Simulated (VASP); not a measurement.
# Silicene and its bilayer, part 3 of 4

What are the lattice, gap and band positions of silicene, and what does a second sheet change?

VASP 6.6.1; PBE with D3(BJ); plane waves and PAW (Si).

So far. Step 6 (The slab in a field, field 0.1): Energy at zero smearing: -9.94170 eV.

### 7. A rigid stacking

System of this step: bilayer of silicene. The cell holds 4 atoms: 4 Si. Cell: a = 3.847 Å, b = 3.847 Å, c = 21.044 Å, α = 90.0°, β = 90.0°, γ = 120.0°. upper sheet same orientation, shifted by (0.00, 0.00). Vacuum lies along c.

Two rigid sheets are set at a typed distance in several high-symmetry stackings, to find where to start. The upper sheet is shifted or turned in the plane and never flipped over.

File INCAR:

```
SYSTEM = Si
PREC = Normal
ENCUT = 350
EDIFF = 1E-05
NELM = 120
ISMEAR = 0
SIGMA = 0.03
LREAL = .FALSE.
ALGO = Fast
GGA = PE
IVDW = 12
NBANDS = 14
LORBIT = 11
LWAVE = .FALSE.
LCHARG = .FALSE.
KPAR = 4
IDIPOL = 3
LDIPOL = .TRUE.
DIPOL = 0.5 0.5 0.5
```

File POSCAR:

```
Si
1.0
    3.8471527448      0.0000000000      0.0000000000
   -1.9235763724      3.3317320092      0.0000000000
    0.0000000000      0.0000000000     21.0444683776
Si
4
Direct
    0.3333333300      0.6666666700      0.4039066200
    0.6666666700      0.3333333300      0.4263464400
    0.3333333300      0.6666666700      0.5736535600
    0.6666666700      0.3333333300      0.5960933800
```

File KPOINTS:

```
Automatic mesh
0
Gamma
9 9 1
0 0 0
```

PAW data sets: Si (PBE family, release 64).

On the command line:

```bash
mpirun -np 4 vasp_std
```

Log:

```text
[banner, memory and clock lines left out]
running    4 mpi-ranks, on    1 nodes
 distrk:  each k-point on    1 cores,    4 groups
 distr:  one band on    1 cores,    1 groups

 POSCAR found type information on POSCAR Si
 POSCAR found :  1 types and       4 ions
 LDA part: xc-table for (Slater+PW92), standard interpolation
 POSCAR, INCAR and KPOINTS ok, starting setup
 FFT: planning ... GRIDC
 FFT: planning ... GRID_SOFT
 FFT: planning ... GRID
 WAVECAR not read
 entering main loop
       N       E                     dE             d eps       ncg     rms          rms(c)
DAV:   1     0.561077044241E+02    0.56108E+02   -0.39952E+03   336   0.588E+02
DAV:   2    -0.144971115190E+02   -0.70605E+02   -0.65130E+02   512   0.118E+02
DAV:   3    -0.194847133367E+02   -0.49876E+01   -0.49066E+01   432   0.332E+01
DAV:   4    -0.196240856467E+02   -0.13937E+00   -0.13897E+00   476   0.748E+00
DAV:   5    -0.196320183243E+02   -0.79327E-02   -0.79304E-02   518   0.174E+00    0.671E+00
RMM:   6    -0.192665666187E+02    0.36545E+00   -0.22075E-01   346   0.209E+00    0.401E+00
RMM:   7    -0.190947530061E+02    0.17181E+00   -0.63764E-01   411   0.361E+00    0.340E-01
RMM:   8    -0.190957424682E+02   -0.98946E-03   -0.46337E-02   410   0.144E+00    0.167E-01
RMM:   9    -0.190962377172E+02   -0.49525E-03   -0.13976E-02   478   0.737E-01    0.175E-01
RMM:  10    -0.190965541404E+02   -0.31642E-03   -0.15161E-03   486   0.237E-01    0.108E-01
RMM:  11    -0.190962718668E+02    0.28227E-03   -0.99076E-04   414   0.166E-01    0.130E-01
RMM:  12    -0.190962889817E+02   -0.17115E-04   -0.14960E-04   451   0.730E-02    0.999E-02
RMM:  13    -0.190963019984E+02   -0.13017E-04   -0.33748E-05   337   0.326E-02    0.950E-02
RMM:  14    -0.190964867407E+02   -0.18474E-03   -0.32606E-05   347   0.319E-02    0.790E-02
RMM:  15    -0.190969287118E+02   -0.44197E-03   -0.31957E-04   519   0.660E-02    0.733E-02
RMM:  16    -0.190969520514E+02   -0.23340E-04   -0.23357E-05   328   0.247E-02    0.645E-02
RMM:  17    -0.190969656821E+02   -0.13631E-04   -0.67386E-05   382   0.270E-02    0.253E-02
RMM:  18    -0.190969951920E+02   -0.29510E-04   -0.19314E-05   320   0.202E-02    0.326E-02
RMM:  19    -0.190970080236E+02   -0.12832E-04   -0.13407E-05   291   0.170E-02    0.366E-02
RMM:  20    -0.190970152602E+02   -0.72366E-05   -0.18281E-05   315   0.159E-02
   1 F= -.20212590E+02 E0= -.20212590E+02  d E =-.269872E-06
```

Run time: 9.4 s. Hardware: 4 MPI ranks of Intel Xeon Platinum 8488C (Sapphire Rapids), shared host; peak memory 0.71 GiB.

Parts of OUTCAR (step 7):

```text
   k-points           NKPTS =     12   k-points in BZ     NKDIM =     12   number of bands    NBANDS=     14

   ENCUT  =  350.0 eV  25.72 Ry    5.07 a.u.   5.87  5.87 32.10*2*pi/ulx,y,z

   NELECT =      16.0000    total number of electrons

 E-fermi :  -1.6658

 k-point     1 :       0.0000    0.0000    0.0000
  band No.  band energies     occupation
    ...
      4      -3.6352      2.00000
      5      -2.8926      2.00000
      6      -2.8926      2.00000
      7      -2.6289      2.00000
      8      -2.6289      2.00000
      9       0.0246      0.00000
     10       0.6683      0.00000
     11       1.1785      0.00000
     12       1.2970      0.00000
     13       1.2970      0.00000
    ...

 Edisp (eV)   -1.11557

  Total       0.08933     0.08933    -1.12417     0.00000    -0.00000     0.00000
  in kB       0.53059     0.53059    -6.67722     0.00000    -0.00000     0.00000
  external pressure =       -1.87 kB  Pullay stress =        0.00 kB

 POSITION                                       TOTAL-FORCE (eV/Angst)
 -----------------------------------------------------------------------------------
     -0.00000      2.22115      8.50000        -0.000000      0.000000     -0.059100
      1.92358      1.11058      8.97223         0.000000      0.000000      0.421572
     -0.00000      2.22115     12.07223         0.000000      0.000000     -0.421572
      1.92358      1.11058     12.54447         0.000000     -0.000000      0.059100
 -----------------------------------------------------------------------------------
    total drift:                               -0.000000     -0.000000      0.000000

  FREE ENERGIE OF THE ION-ELECTRON SYSTEM (eV)
  ---------------------------------------------------
  free  energy   TOTEN  =       -20.2125896551 eV

  energy  without entropy=      -20.2125893852  energy(sigma->0) =      -20.21258952

 vacuum level on the upper side and lower side of the slab         2.864         2.864

[... 2 parts as in an earlier step ...]

[... 14 further parts left out ...]
```

The gap is read on the k-mesh alone, so it is an upper bound where the band edges lie off the mesh.

Numbers from this step:

```
electronic cycles              : 20
electrons                      : 16
free energy (TOTEN)            : -20.21 eV
Fermi energy                   : -1.666 eV
metallic                       : no
dipole moment                  : 0, 0, 0 e·Å
gap on the k-mesh              : 0.1848 eV
least direct gap on the k-mesh : 0.1984 eV
```

Force by atom:

| atom | x (eV/Å) | y (eV/Å) | z (eV/Å) | size |
| --- | --- | --- | --- | --- |
| Si1 | 0.000 | 0.000 | -0.059 | 0.059 |
| Si2 | 0.000 | 0.000 | 0.422 | 0.422 |
| Si3 | 0.000 | 0.000 | -0.422 | 0.422 |
| Si4 | 0.000 | 0.000 | 0.059 | 0.059 |

Energy at zero smearing: -20.21259 eV.

### 8. A rigid stacking

INCAR is that of step 7.

Edit POSCAR of step 7 so:

```diff
@@ -10,3 +10,3 @@
     0.6666666700      0.3333333300      0.4263464400
-    0.3333333300      0.6666666700      0.5736535600
-    0.6666666700      0.3333333300      0.5960933800
+    0.6666666700      0.3333333300      0.5736535600
+    0.0000000000      1.0000000000      0.5960933800
```

KPOINTS is that of step 7.

On the command line:

```bash
mpirun -np 4 vasp_std
```

Log:

```text
[... set-up lines as in an earlier step ...]
 entering main loop
       N       E                     dE             d eps       ncg     rms          rms(c)
DAV:   1     0.569449701120E+02    0.56945E+02   -0.39950E+03   336   0.588E+02
DAV:   2    -0.146955948646E+02   -0.71641E+02   -0.65857E+02   524   0.118E+02
DAV:   3    -0.197823653434E+02   -0.50868E+01   -0.50061E+01   444   0.336E+01
DAV:   4    -0.199309842036E+02   -0.14862E+00   -0.14825E+00   470   0.765E+00
[...]
RMM:  18    -0.194118646238E+02   -0.13288E-04   -0.88531E-07   217   0.661E-03    0.150E-03
RMM:  19    -0.194118801702E+02   -0.15546E-04   -0.95734E-07   213   0.560E-03    0.137E-03
RMM:  20    -0.194118828185E+02   -0.26483E-05   -0.10241E-07   133   0.418E-03
   1 F= -.20513857E+02 E0= -.20513439E+02  d E =-.835836E-03
```

The job ended after 9.2 s (4 MPI ranks; peak memory 0.7 GiB; 34 s of CPU time).

From OUTCAR (step 8):

```text
 Edisp (eV)   -1.10197

  Total       0.34100     0.34100    -1.15269     0.00000     0.00000     0.00000
  in kB       2.02540     2.02540    -6.84658     0.00000     0.00000     0.00000
  external pressure =       -0.93 kB  Pullay stress =        0.00 kB

 POSITION                                       TOTAL-FORCE (eV/Angst)
 -----------------------------------------------------------------------------------
     -0.00000      2.22115      8.50000        -0.000000     -0.000000     -0.193431
      1.92358      1.11058      8.97223         0.000000      0.000000      0.612204
      1.92358      1.11058     12.07223        -0.000000     -0.000000     -0.612204
      0.00000      0.00000     12.54447         0.000000     -0.000000      0.193431
 -----------------------------------------------------------------------------------
    total drift:                               -0.000001      0.000000      0.000001

  FREE ENERGIE OF THE ION-ELECTRON SYSTEM (eV)
  ---------------------------------------------------
  free  energy   TOTEN  =       -20.5138565434 eV

  energy  without entropy=      -20.5130207069  energy(sigma->0) =      -20.51343863

[... 2 parts as in an earlier step ...]

[... 1 further part left out ...]
[key lines of the parts left out:]
E-fermi :  -1.5698
```

Energy at zero smearing: -20.51344 eV.

### 9. A rigid stacking

INCAR is that of step 8.

Edit POSCAR of step 8 so:

```diff
@@ -10,3 +10,3 @@
     0.6666666700      0.3333333300      0.4263464400
-    0.6666666700      0.3333333300      0.5736535600
-    0.0000000000      1.0000000000      0.5960933800
+    1.0000000000      0.0000000000      0.5736535600
+    0.3333333300      0.6666666700      0.5960933800
```

KPOINTS is that of step 8.

On the command line:

```bash
mpirun -np 4 vasp_std
```

Log:

```text
[... set-up lines as in an earlier step ...]
 entering main loop
       N       E                     dE             d eps       ncg     rms          rms(c)
DAV:   1     0.567064804584E+02    0.56706E+02   -0.39920E+03   336   0.589E+02
DAV:   2    -0.144611494614E+02   -0.71168E+02   -0.64994E+02   504   0.118E+02
DAV:   3    -0.195572802477E+02   -0.50961E+01   -0.50228E+01   444   0.338E+01
DAV:   4    -0.197044591393E+02   -0.14718E+00   -0.14693E+00   432   0.767E+00
[...]
RMM:  16    -0.191438705062E+02   -0.53232E-04   -0.13589E-05   310   0.196E-02    0.246E-02
RMM:  17    -0.191438875977E+02   -0.17091E-04   -0.10200E-05   271   0.153E-02    0.180E-02
RMM:  18    -0.191438959853E+02   -0.83877E-05   -0.29889E-06   240   0.954E-03
   1 F= -.20269418E+02 E0= -.20269000E+02  d E =-.835836E-03
```

It took 8.2 s on 4 MPI ranks; peak memory 0.7 GiB; 30 s of CPU time.

From OUTCAR (step 9):

```text
 Edisp (eV)   -1.12552

  Total      -0.29144    -0.29144    -0.34967     0.00000     0.00000    -0.00000
  in kB      -1.73104    -1.73104    -2.07693     0.00000     0.00000    -0.00000
  external pressure =       -1.85 kB  Pullay stress =        0.00 kB

 POSITION                                       TOTAL-FORCE (eV/Angst)
 -----------------------------------------------------------------------------------
     -0.00000      2.22115      8.50000        -0.000000     -0.000000     -0.047858
      1.92358      1.11058      8.97223        -0.000000     -0.000000      0.158742
      0.00000      0.00000     12.07223        -0.000000      0.000000     -0.158742
     -0.00000      2.22115     12.54447         0.000000     -0.000000      0.047858
 -----------------------------------------------------------------------------------
    total drift:                                0.000001     -0.000000     -0.000001

  FREE ENERGIE OF THE ION-ELECTRON SYSTEM (eV)
  ---------------------------------------------------
  free  energy   TOTEN  =       -20.2694176468 eV

  energy  without entropy=      -20.2685818104  energy(sigma->0) =      -20.26899973

[... 2 parts as in an earlier step ...]

[... 1 further part left out ...]
[key lines of the parts left out:]
E-fermi :  -1.6303
```

Energy at zero smearing: -20.26900 eV.

### 10. A rigid stacking

INCAR is that of step 9.

Edit POSCAR of step 9 so:

```diff
@@ -10,3 +10,3 @@
     0.6666666700      0.3333333300      0.4263464400
-    1.0000000000      0.0000000000      0.5736535600
+    0.6666666700      0.3333333300      0.5736535600
     0.3333333300      0.6666666700      0.5960933800
```

KPOINTS is that of step 9.

On the command line:

```bash
mpirun -np 4 vasp_std
```

Log:

```text
[... set-up lines as in an earlier step ...]
 entering main loop
       N       E                     dE             d eps       ncg     rms          rms(c)
DAV:   1     0.564202310929E+02    0.56420E+02   -0.39944E+03   336   0.588E+02
DAV:   2    -0.147622257638E+02   -0.71182E+02   -0.65558E+02   516   0.119E+02
DAV:   3    -0.196006606753E+02   -0.48384E+01   -0.47605E+01   444   0.329E+01
DAV:   4    -0.197322773982E+02   -0.13162E+00   -0.13134E+00   478   0.728E+00
[...]
RMM:  18    -0.192105454206E+02   -0.19133E-04   -0.12588E-06   218   0.704E-03    0.999E-04
RMM:  19    -0.192105574832E+02   -0.12063E-04   -0.98208E-07   197   0.567E-03    0.148E-03
RMM:  20    -0.192105602355E+02   -0.27523E-05   -0.78550E-08   137   0.435E-03
   1 F= -.20311014E+02 E0= -.20310397E+02  d E =-.123562E-02
```

It took 9.4 s on 4 MPI ranks; peak memory 0.7 GiB; 35 s of CPU time.

From OUTCAR (step 10):

```text
 Edisp (eV)   -1.10045

  Total       0.30490     0.30490    -0.95849     0.00000    -0.00000     0.00000
  in kB       1.81102     1.81102    -5.69313     0.00000    -0.00000     0.00000
  external pressure =       -0.69 kB  Pullay stress =        0.00 kB

 POSITION                                       TOTAL-FORCE (eV/Angst)
 -----------------------------------------------------------------------------------
     -0.00000      2.22115      8.50000         0.000000      0.000000     -0.221280
      1.92358      1.11058      8.97223         0.000000     -0.000000      0.585256
      1.92358      1.11058     12.07223         0.000000     -0.000000     -0.585256
     -0.00000      2.22115     12.54447        -0.000000      0.000000      0.221280
 -----------------------------------------------------------------------------------
    total drift:                               -0.000000      0.000000      0.000000

  FREE ENERGIE OF THE ION-ELECTRON SYSTEM (eV)
  ---------------------------------------------------
  free  energy   TOTEN  =       -20.3110143821 eV

  energy  without entropy=      -20.3097787637  energy(sigma->0) =      -20.31039657

[... 2 parts as in an earlier step ...]

[... 1 further part left out ...]
[key lines of the parts left out:]
E-fermi :  -1.6623
```

The gap is under twice the smearing width, so the edge states are partly filled and the run can't tell a small gap from a semimetal.

Energy at zero smearing: -20.31040 eV.

### 11. A rigid stacking

INCAR is that of step 10.

Edit POSCAR of step 10 so:

```diff
@@ -10,3 +10,3 @@
     0.6666666700      0.3333333300      0.4263464400
-    0.6666666700      0.3333333300      0.5736535600
-    0.3333333300      0.6666666700      0.5960933800
+    0.0000000000      1.0000000000      0.5736535600
+    0.6666666700      0.3333333300      0.5960933800
```

KPOINTS is that of step 10.

On the command line:

```bash
mpirun -np 4 vasp_std
```

Log:

```text
[... set-up lines as in an earlier step ...]
 entering main loop
       N       E                     dE             d eps       ncg     rms          rms(c)
DAV:   1     0.565284589831E+02    0.56528E+02   -0.39942E+03   336   0.588E+02
DAV:   2    -0.145370629522E+02   -0.71066E+02   -0.65670E+02   518   0.118E+02
DAV:   3    -0.196272797929E+02   -0.50902E+01   -0.50106E+01   438   0.332E+01
DAV:   4    -0.197698861855E+02   -0.14261E+00   -0.14222E+00   482   0.744E+00
[...]
RMM:  16    -0.192233693370E+02   -0.28800E-04   -0.50199E-06   297   0.134E-02    0.390E-03
RMM:  17    -0.192233939094E+02   -0.24572E-04   -0.62874E-06   324   0.106E-02    0.233E-03
RMM:  18    -0.192234012787E+02   -0.73693E-05   -0.56056E-07   218   0.565E-03
   1 F= -.20344709E+02 E0= -.20344709E+02  d E =-.885582E-07
```

The job ended after 7.4 s (4 MPI ranks; peak memory 0.71 GiB; 26 s of CPU time).

OUTCAR, selected parts (step 11):

```text
 Edisp (eV)   -1.12131

  Total      -0.09757    -0.09757    -0.75298     0.00000     0.00000    -0.00000
  in kB      -0.57952    -0.57952    -4.47247     0.00000     0.00000    -0.00000
  external pressure =       -1.88 kB  Pullay stress =        0.00 kB

 POSITION                                       TOTAL-FORCE (eV/Angst)
 -----------------------------------------------------------------------------------
     -0.00000      2.22115      8.50000         0.000000     -0.000000     -0.142895
      1.92358      1.11058      8.97223        -0.000000     -0.000000      0.390441
      0.00000      0.00000     12.07223        -0.000000     -0.000000     -0.199855
      1.92358      1.11058     12.54447         0.000000      0.000000     -0.047690
 -----------------------------------------------------------------------------------
    total drift:                               -0.000000      0.000000     -0.000302

  FREE ENERGIE OF THE ION-ELECTRON SYSTEM (eV)
  ---------------------------------------------------
  free  energy   TOTEN  =       -20.3447094757 eV

  energy  without entropy=      -20.3447093871  energy(sigma->0) =      -20.34470943

[... 2 parts as in an earlier step ...]

[... 1 further part left out ...]
[key lines of the parts left out:]
E-fermi :  -1.5983
```

Energy at zero smearing: -20.34471 eV.

(Part 3 of 4 ends here.)

[Lines on the potential files, build, host, timing and source positions are cut from VASP's logs without a mark.]

[Logs are printed without paths, hosts, clocks, repeated set-up lines and the standing remarks that a program may print on its own settings, such as how far it seeks lower states.]

[Hosts, paths, dates, database ids (printed as entryN), source tags and the programs' standing remarks are cut or masked in the printed files.]

[Runs that stopped without an error message from VASP are left out.]

[In band tables of VASP the shares of atoms and orbitals are scaled to a sum of 1 inside the atoms' spheres.]
